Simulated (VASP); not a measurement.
# Sn4Pd with LDA: from relaxation to properties, part 2 of 5

How well does LDA reproduce what experiment finds for Sn4Pd? The cell is relaxed first, and properties follow on it. The start is a cell from a database of measured crystal structures.

VASP 6.6.1, plane waves and PAW; the level of theory is named at each step.

Still holding for the runs below: The k-mesh is coarse for a metal.

So far. Step 2 (Full relaxation (LDA)): It ends with a largest force of 0.008 eV/Å and a pressure of 0.06 GPa. The volume lies -2.4 % from that of the database's start, which holds the thermal and zero-point expansion of its experiment. The relaxed cell has a, b, c = 6.342, 11.403, 6.353 Å (conventional setting).

## Step 3: Second relaxation

Level of this step: LDA; plane waves and PAW (Sn_d, Pd) (VASP).

The basis stayed that of the start cell while the cell moved. A rerun from the cell reached resets it; the error of the finite cutoff stays.

The input, INCAR:

```
SYSTEM = Sn4Pd
PREC = Accurate
ENCUT = 400
EDIFF = 1E-06
NELM = 100
ISMEAR = 1
SIGMA = 0.2
LREAL = .FALSE.
ALGO = Normal
GGA = CA
NBANDS = 81
LASPH = .TRUE.
LORBIT = 11
LWAVE = .FALSE.
LCHARG = .FALSE.
KPAR = 8
IBRION = 2
NSW = 60
ISIF = 3
EDIFFG = -0.01
```

The input, POSCAR:

```
Sn4Pd
1.0
    3.1711743013     -5.7015197834      0.0000000000
    3.1711743013      5.7015197834      0.0000000000
    0.0000000000      0.0000000000      6.3534020074
Sn Pd
8 2
Direct
    0.9576531252      0.7049817822      0.8300251721
    0.0423468748      0.2950182178      0.8300251721
    0.7049817822      0.9576531252      0.1699748279
    0.2950182178      0.0423468748      0.1699748279
    0.5423468748      0.7950182178      0.6699748279
    0.4576531252      0.2049817822      0.6699748279
    0.7950182178      0.5423468748      0.3300251721
    0.2049817822      0.4576531252      0.3300251721
    0.5000000000      0.5000000000      0.0000000000
    0.0000000000      0.0000000000      0.5000000000
```

The input, KPOINTS:

```
Automatic mesh
0
Gamma
4 4 4
0 0 0
```

Potentials, in the order of the species: Sn_d and Pd (LDA family, release 64).

Launch:

```bash
mpirun -np 8 vasp_std
```

Log:

```text
[banner, memory and clock lines left out]
running    8 mpi-ranks, on    1 nodes
 distrk:  each k-point on    1 cores,    8 groups
 distr:  one band on    1 cores,    1 groups

 POSCAR found type information on POSCAR SnPd
 POSCAR found :  2 types and      10 ions
 [... a notice as in an earlier step ...]

 LDA part: xc-table for (Slater(with rela. corr.)+CA(PZ))
 , standard interpolation
 POSCAR, INCAR and KPOINTS ok, starting setup
 FFT: planning ... GRIDC
 FFT: planning ... GRID_SOFT
 FFT: planning ... GRID
 WAVECAR not read
 entering main loop
       N       E                     dE             d eps       ncg     rms          rms(c)
DAV:   1     0.158955682276E+04    0.15896E+04   -0.51482E+04  3618   0.228E+03
DAV:   2     0.243434370964E+03   -0.13461E+04   -0.13086E+04  3402   0.677E+02
DAV:   3    -0.312072418413E+02   -0.27464E+03   -0.26480E+03  3565   0.234E+02
DAV:   4    -0.518539064040E+02   -0.20647E+02   -0.20193E+02  3939   0.696E+01
DAV:   5    -0.524884884245E+02   -0.63458E+00   -0.63302E+00  3884   0.127E+01    0.103E+01
DAV:   6    -0.519239263735E+02    0.56456E+00   -0.21060E+00  3924   0.715E+00    0.487E+00
DAV:   7    -0.517506296174E+02    0.17330E+00   -0.61654E-01  3817   0.494E+00    0.310E+00
DAV:   8    -0.516740856887E+02    0.76544E-01   -0.23929E-01  3676   0.227E+00    0.421E-01
DAV:   9    -0.516717947334E+02    0.22910E-02   -0.30393E-02  4442   0.994E-01    0.283E-01
DAV:  10    -0.516712571211E+02    0.53761E-03   -0.54028E-03  4586   0.366E-01    0.627E-02
DAV:  11    -0.516712279051E+02    0.29216E-04   -0.44302E-04  3748   0.116E-01    0.396E-02
DAV:  12    -0.516712235246E+02    0.43806E-05   -0.56521E-05  3964   0.424E-02    0.695E-03
DAV:  13    -0.516712235812E+02   -0.56672E-07   -0.73885E-06  3146   0.163E-02
   1 F= -.51671224E+02 E0= -.51671782E+02  d E =-.516712E+02
 curvature:   0.00 expect dE= 0.000E+00 dE for cont linesearch  0.000E+00
 trial: gam= 0.00000 g(F)=  0.284E-04 g(S)=  0.865E-05 ort = 0.000E+00 (trialstep = 0.100E+01)
 search vector abs. value=  0.371E-04
 reached required accuracy - stopping structural energy minimisation
```

Run time: 48 s. Hardware: 8 MPI ranks of Intel Xeon Platinum 8488C (Sapphire Rapids), shared host; peak memory 2.9 GiB.

OUTCAR, selected parts (step 3):

```text
  LATTYP: Found a base centered orthorhombic cell.
 ALAT       =     6.3423486026
 B/A-ratio  =     1.7979206570
 C/A-ratio  =     1.0017427936

 Found     21 irreducible k-points:

   ENCUT  =  400.0 eV  29.40 Ry    5.42 a.u.  10.64 10.64 10.36*2*pi/ulx,y,z

   NELECT =     132.0000    total number of electrons

 E-fermi :   9.0310

 k-point     1 :       0.0000    0.0000    0.0000
  band No.  band energies     occupation
    ...
     65       8.0804      2.00000
     66       8.5073      2.00134
     67       8.7170      2.04892
     68       8.7591      2.06631
     69       9.0821      0.58260
     70       9.2854     -0.07027
     71       9.9386     -0.00000
     72      12.3481     -0.00000
     73      12.8430     -0.00000
     74      13.5220      0.00000
    ...

 k-point     2 :       0.2500   -0.0000    0.0000
  band No.  band energies     occupation
    ...
     63       6.7672      2.00000
     64       7.5042      2.00000
     65       7.7346      2.00000
     66       8.6884      2.03599
     67       9.0344      0.97119
     68       9.5391     -0.00193
     69      10.0234     -0.00000
     70      10.2062     -0.00000
     71      10.9123     -0.00000
     72      11.3095     -0.00000
    ...

  Total        0.0014990      0.0279879      0.0317412      0.0000000      0.0000000      0.0000000
  in kB        0.0104539      0.1951793      0.2213536      0.0000000      0.0000000      0.0000000
  external PRESSURE =       0.1423289 kB  Pullay stress =       0.0000000 kB

 POSITION                                       TOTAL-FORCE (eV/Angst)
 -----------------------------------------------------------------------------------
      5.27251     -1.44061      5.27348         0.005699     -0.001393     -0.006266
      1.06984      1.44061      5.27348        -0.005699      0.001393     -0.006266
      5.27251      1.44061      1.07992         0.005699      0.001393      0.006266
      1.06984     -1.44061      1.07992        -0.005699     -0.001393      0.006266
      4.24102      1.44061      4.25662        -0.005699      0.001393      0.006266
      2.10133     -1.44061      4.25662         0.005699     -0.001393      0.006266
      4.24102     -1.44061      2.09678        -0.005699     -0.001393     -0.006266
      2.10133      1.44061      2.09678         0.005699      0.001393     -0.006266
      3.17117      0.00000      0.00000         0.000000     -0.000000      0.000000
      0.00000      0.00000      3.17670         0.000000     -0.000000      0.000000
 -----------------------------------------------------------------------------------
    total drift:                                0.000000      0.000000     -0.000000

  FREE ENERGIE OF THE ION-ELECTRON SYSTEM (eV)
  ---------------------------------------------------
  free  energy   TOTEN  =       -51.6712235812 eV

  energy  without entropy=      -51.6729002722  energy(sigma->0) =      -51.67178248

 total charge
# of ion       s       p       d       tot
------------------------------------------
    1        1.244   1.039   9.997  12.280
    2        1.244   1.039   9.997  12.280
    3        1.244   1.039   9.997  12.280
    4        1.244   1.039   9.997  12.280
    5        1.244   1.039   9.997  12.280
    6        1.244   1.039   9.997  12.280
    7        1.244   1.039   9.997  12.280
    8        1.244   1.039   9.997  12.280
    9        0.509   0.570   8.574   9.654
   10        0.509   0.570   8.574   9.654
--------------------------------------------------
tot         10.973   9.455  97.123 117.551

[... 6 parts as in an earlier step ...]

[... 7 further parts left out ...]
```

CONTCAR:

```
Sn4Pd
   1.00000000000000
     3.1711743013000002   -5.7015197834000002    0.0000000000000000
     3.1711743013000002    5.7015197834000002    0.0000000000000000
     0.0000000000000000    0.0000000000000000    6.3534020073999997
  Sn              Pd
     8     2
Direct
     0.9576531251999967    0.7049817822000009    0.8300251721000009
     0.0423468748000033    0.2950182177999991    0.8300251721000009
     0.7049817822000009    0.9576531251999967    0.1699748278999991
     0.2950182177999991    0.0423468748000033    0.1699748278999991
     0.5423468748000033    0.7950182177999991    0.6699748278999991
     0.4576531251999967    0.2049817822000009    0.6699748278999991
     0.7950182177999991    0.5423468748000033    0.3300251721000009
     0.2049817822000009    0.4576531251999967    0.3300251721000009
     0.5000000000000000    0.5000000000000000    0.0000000000000000
     0.0000000000000000    0.0000000000000000    0.5000000000000000
```

Little changed from the start: no atom moved by 0.005 Å and no cell edge by 0.1 %.

Numbers from this step:

```yaml
free_energy_toten: -51.6712 eV
energy_at_zero_smearing: -51.6718 eV
pressure: 0.01423 GPa
scf_cycles_over_all_ionic_steps: 13
```

It ends with a largest force of 0.009 eV/Å and a pressure of 0.01 GPa. The volume moved by under 0.01 %: the run met its threshold at the first step.

## Step 4: Single point with fields (LDA)

The relaxed cell gets a fresh self-consistent run, on a basis set for its own volume, to fix the density and to check the remaining stress.

Edit INCAR of step 3 so:

```diff
@@ -14,7 +14,5 @@
 LWAVE = .FALSE.
-LCHARG = .FALSE.
-KPAR = 8
-IBRION = 2
-NSW = 60
-ISIF = 3
-EDIFFG = -0.01
+LCHARG = .TRUE.
+ISIF = 2
+LELF = .TRUE.
+LVHAR = .TRUE.
```

POSCAR is that of step 3.

KPOINTS is that of step 3.

Launch:

```bash
mpirun -np 8 vasp_std
```

Log:

```text
[banner, memory and clock lines left out]
running    8 mpi-ranks, on    1 nodes
 distrk:  each k-point on    8 cores,    1 groups
 distr:  one band on    1 cores,    8 groups

 POSCAR found type information on POSCAR SnPd
 POSCAR found :  2 types and      10 ions
 [... a notice as in an earlier step ...]

 LDA part: xc-table for (Slater(with rela. corr.)+CA(PZ))
 , standard interpolation
|                                                                             |
|           W    W    AA    RRRRR   N    N  II  N    N   GGGG   !!!           |
|           W    W   A  A   R    R  NN   N  II  NN   N  G    G  !!!           |
|           W    W  A    A  R    R  N N  N  II  N N  N  G       !!!           |
|           W WW W  AAAAAA  RRRRR   N  N N  II  N  N N  G  GGG   !            |
|           WW  WW  A    A  R   R   N   NN  II  N   NN  G    G                |
|           W    W  A    A  R    R  N    N  II  N    N   GGGG   !!!           |
|                                                                             |
|     The number of bands has been changed from the values supplied in        |
|     The orbitals not found in the WAVECAR file will be initialized with     |
|     random numbers, which is usually adequate. For correlated               |
|     calculations, however, you should redo the groundstate calculation.     |
|     I found NBANDS = 81. Now, NBANDS = 88.                                  |
|                                                                             |

 POSCAR, INCAR and KPOINTS ok, starting setup
 FFT: planning ... GRIDC
 FFT: planning ... GRID_SOFT
 FFT: planning ... GRID
 WAVECAR not read
 entering main loop
       N       E                     dE             d eps       ncg     rms          rms(c)
DAV:   1     0.155801132981E+04    0.15580E+04   -0.50069E+04  4080   0.209E+03
DAV:   2     0.243167744845E+03   -0.13148E+04   -0.12619E+04  3696   0.638E+02
DAV:   3    -0.321030437090E+02   -0.27527E+03   -0.26486E+03  3856   0.219E+02
DAV:   4    -0.519121766915E+02   -0.19809E+02   -0.19462E+02  4264   0.652E+01
DAV:   5    -0.524916819352E+02   -0.57951E+00   -0.57888E+00  4280   0.118E+01    0.103E+01
DAV:   6    -0.519283277211E+02    0.56335E+00   -0.18620E+00  4408   0.657E+00    0.493E+00
DAV:   7    -0.517553863765E+02    0.17294E+00   -0.47740E-01  4160   0.454E+00    0.313E+00
DAV:   8    -0.516737881469E+02    0.81598E-01   -0.21581E-01  4032   0.208E+00    0.401E-01
DAV:   9    -0.516716581051E+02    0.21300E-02   -0.26110E-02  4816   0.889E-01    0.257E-01
DAV:  10    -0.516712406596E+02    0.41745E-03   -0.36743E-03  4816   0.286E-01    0.581E-02
DAV:  11    -0.516712293003E+02    0.11359E-04   -0.29512E-04  4056   0.900E-02    0.400E-02
DAV:  12    -0.516712235464E+02    0.57539E-05   -0.52183E-05  4112   0.390E-02    0.650E-03
DAV:  13    -0.516712235631E+02   -0.16695E-07   -0.71154E-06  3344   0.155E-02
   1 F= -.51671224E+02 E0= -.51671782E+02  d E =0.167645E-02
```

It took 58 s on 8 MPI ranks; peak memory 1.3 GiB.

OUTCAR, selected parts (step 4):

```text
 Found     21 irreducible k-points:

   k-points           NKPTS =     21   k-points in BZ     NKDIM =     21   number of bands    NBANDS=     88

   NELECT =     132.0000    total number of electrons

 E-fermi :   9.0309

 k-point     1 :       0.0000    0.0000    0.0000
  band No.  band energies     occupation
    ...
     65       8.0803      2.00000
     66       8.5072      2.00134
     67       8.7170      2.04892
     68       8.7590      2.06629
     69       9.0821      0.58265
     70       9.2854     -0.07027
     71       9.9385     -0.00000
     72      12.3480     -0.00000
     73      12.8430     -0.00000
     74      13.5220      0.00000
    ...

 k-point     2 :       0.2500   -0.0000    0.0000
  band No.  band energies     occupation
    ...
     63       6.7672      2.00000
     64       7.5042      2.00000
     65       7.7346      2.00000
     66       8.6884      2.03599
     67       9.0343      0.97126
     68       9.5391     -0.00193
     69      10.0233     -0.00000
     70      10.2062     -0.00000
     71      10.9123     -0.00000
     72      11.3094     -0.00000
    ...

  Total        0.0179126      0.0450299      0.0483993      0.0000000      0.0000000      0.0000000
  in kB        0.1249169      0.3140250      0.3375221      0.0000000      0.0000000      0.0000000
  external PRESSURE =       0.2588214 kB  Pullay stress =       0.0000000 kB

 POSITION                                       TOTAL-FORCE (eV/Angst)
 -----------------------------------------------------------------------------------
      5.27251     -1.44061      5.27348         0.005713     -0.001356     -0.006245
      1.06984      1.44061      5.27348        -0.005713      0.001356     -0.006245
      5.27251      1.44061      1.07992         0.005713      0.001356      0.006245
      1.06984     -1.44061      1.07992        -0.005713     -0.001356      0.006245
      4.24102      1.44061      4.25662        -0.005713      0.001356      0.006245
      2.10133     -1.44061      4.25662         0.005713     -0.001356      0.006245
      4.24102     -1.44061      2.09678        -0.005713     -0.001356     -0.006245
      2.10133      1.44061      2.09678         0.005713      0.001356     -0.006245
      3.17117      0.00000      0.00000        -0.000000      0.000000     -0.000000
      0.00000      0.00000      3.17670        -0.000000      0.000000     -0.000000
 -----------------------------------------------------------------------------------
    total drift:                                0.000000      0.000000     -0.000000

  FREE ENERGIE OF THE ION-ELECTRON SYSTEM (eV)
  ---------------------------------------------------
  free  energy   TOTEN  =       -51.6712235631 eV

  energy  without entropy=      -51.6729000149  energy(sigma->0) =      -51.67178238

[... 9 parts as in an earlier step ...]

[... 5 further parts left out ...]
```

Numbers from this step:

| Quantity | Value |
| --- | --- |
| electronic steps | 13 |
| bands | 88 |
| pressure | 0.02588 GPa |

Valence electrons inside each PAW sphere by angular momentum. Sphere charges, by row:

```
atom  s (e)  p (e)  d (e)  tot (e)
 Sn1  1.244  1.039  9.997    12.28
 Sn2  1.244  1.039  9.997    12.28
 Sn3  1.244  1.039  9.997    12.28
 Sn4  1.244  1.039  9.997    12.28
 Sn5  1.244  1.039  9.997    12.28
 Sn6  1.244  1.039  9.997    12.28
 Sn7  1.244  1.039  9.997    12.28
 Sn8  1.244  1.039  9.997    12.28
 Pd9  0.509   0.57  8.574    9.654
Pd10  0.509   0.57  8.574    9.654
```

ELF in the ac plane of the conventional cell at fractional y = 0.126, with atoms of Sn within 0.2 Å of it. It is the smooth field of the valence electrons, not physical close to the nuclei.

Ten even steps from '_' (0.13) to '@' (0.52), each cell a mean:
```
%%%%##**##**++--::::::--======++##@@
##**::..==##++==----==++++==----==##
##==__..__****====++******++==::--++
##==____..**++====**##******++----==
**##==--++**==--==****::..--**++====
++**####**==----++##==__..__**++====
==++**++==--::--**##++____::****==--
::--==++======**%%####++==**##++==::
::::--++++++**##@@@@######**++++--::
::::==++########%%@@%%**++==++==--::
----++****::..==%%##**----==++++++--
====++##--____..##**==::--==******++
++====**==____::##++----==******##**
++==--++**==--**##++====**++....==##
**==::--++######**++==++**--__....##
**++::::==++**++++--==++##==____::##
%%##++==========--::--++**##====**%%
@@%%**++++++==--::::::==++****####%%
```
Columns run along a (6.3 Å), rows up along c (6.4 Å), edges of the conventional cell, whose origin can differ from the input's. Atoms in or near the plane, at fractional coordinates: Sn at (0.17, 0.83), Sn at (0.83, 0.17), Sn at (0.67, 0.67), Sn at (0.33, 0.33).

Electrostatic potential energy in the ac plane of the conventional cell at fractional y = 0.126, with atoms of Sn within 0.2 Å of it. With pseudopotentials it is smooth inside the atoms' cores, unlike the true potential.

Ten even steps from '_' (-101 eV) to '@' (2 eV), each cell a mean:
```
@@%%****##@@@@@@@@@@@@@@@@@@@@@@@@@@
%%++::..--##@@@@@@@@@@@@@@@@@@@@@@@@
%%--____..++@@@@@@@@@@@@@@@@@@@@@@@@
%%==____..**@@@@@@@@%%**++**%%@@@@@@
@@**----==##@@@@@@%%++::..--**@@@@@@
@@@@####%%@@@@@@@@##--____..++@@@@@@
@@@@@@@@@@@@@@@@@@%%==..__::**@@@@@@
@@@@@@@@@@@@@@@@@@@@**==--++%%@@@@@@
@@@@@@@@@@@@@@@@@@@@@@%%%%%%@@@@@@@@
@@@@@@@@%%****##@@@@@@@@@@@@@@@@@@@@
@@@@@@%%++::..--##@@@@@@@@@@@@@@@@@@
@@@@@@##--____..**@@@@@@@@@@@@@@@@@@
@@@@@@##--____::**@@@@@@@@##**++##@@
@@@@@@%%**----++%%@@@@@@%%==....--##
@@@@@@@@%%####%%@@@@@@@@##--____..++
@@@@@@@@@@@@@@@@@@@@@@@@%%--____::**
@@@@@@@@@@@@@@@@@@@@@@@@@@**==--++%%
@@@@@@@@@@@@@@@@@@@@@@@@@@@@%%%%%%@@
```
Columns run along a (6.3 Å; values clipped at the 3rd and 97th percentile), rows up along c (6.4 Å), edges of the conventional cell, whose origin can differ from the input's. Atoms in or near the plane, at fractional coordinates: Sn at (0.17, 0.83), Sn at (0.83, 0.17), Sn at (0.67, 0.67), Sn at (0.33, 0.33).

Valence density in the ac plane of the conventional cell at fractional y = 0.126, with atoms of Sn within 0.2 Å of it. It is the smooth field of the valence electrons, not physical close to the nuclei.

Values in e/Å³, 10 rows by 16 columns, each cell a mean:
```
 0  1  3  3  1  0  0  0  0  0  0  0  0  0  0  0
 1  4  9  9  3  1  0  0  0  0  1  1  0  0  0  0
 0  2  4  3  1  0  0  0  1  2  6  5  2  0  0  0
 0  0  0  0  0  0  0  0  1  3  8  8  3  0  0  0
 0  0  0  0  0  0  0  0  0  1  1  1  1  0  0  0
 0  0  0  1  2  3  2  1  0  0  0  0  0  0  0  0
 0  0  0  1  6 10  6  2  0  0  0  0  0  1  0  0
 0  0  0  1  2  4  3  1  0  0  0  1  4  6  4  1
 0  0  0  0  0  0  0  0  0  0  0  1  6  9  6  1
 0  0  0  0  0  0  0  0  0  0  0  0  1  2  1  0
```
Columns run along a (6.3 Å), rows up along c (6.4 Å), edges of the conventional cell, whose origin can differ from the input's. Atoms in or near the plane, at fractional coordinates: Sn at (0.17, 0.83), Sn at (0.83, 0.17), Sn at (0.67, 0.67), Sn at (0.33, 0.33).

In this run the pressure is 0.03 GPa, small enough to go on.

(Part 2 of 5 ends here.)

[Lines on the potential files, build, host, timing and source positions are cut from VASP's logs without a mark.]

[Logs are printed without paths, hosts, clocks, repeated set-up lines and the standing remarks that a program may print on its own settings, such as how far it seeks lower states.]

[Hosts, paths, dates, database ids (printed as entryN), source tags and the programs' standing remarks are cut or masked in the printed files.]

[A measured line is paired with the nearest computed mode of its activity, which favours agreement.]

[In band tables of VASP the shares of atoms and orbitals are scaled to a sum of 1 inside the atoms' spheres.]
